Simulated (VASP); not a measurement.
Highest phonon frequency on the path of Al (fcc) against the volume, from finite displacements in a 4×4×4 supercell with a 3×3×3 k-mesh and 0.1 eV smearing. This sampling is sparse for aluminium: the frequencies come out higher than measured ones, and the slope may not be converged either. Computed with PBE GGA, VASP's PBE PAW potentials (set 64) (plane waves; VASP 6.6.1).  Fit ln ω as a straight line in ln V.

```json
[
 {"V (Å³/atom)": "16.1", "ln(ω/cm⁻¹)": "5.8897"},
 {"V (Å³/atom)": "16.429", "ln(ω/cm⁻¹)": "5.8577"},
 {"V (Å³/atom)": "16.758", "ln(ω/cm⁻¹)": "5.8263"},
 {"V (Å³/atom)": "17.086", "ln(ω/cm⁻¹)": "5.7952"}
]
```

### Question
Fit the rows as the text says and predict the value at 17.415.

### Answer
The slope is -1.59, a Grüneisen parameter of 1.59 for this mode. The line misses the rows by up to 0.0002 and gives 5.7650 at 17.415. The run gave 5.7644, -0.0006 from the line.

Runs of the series that failed, ran out of time, didn't relax or are held back are left out.

The compound is Al in the fcc structure.
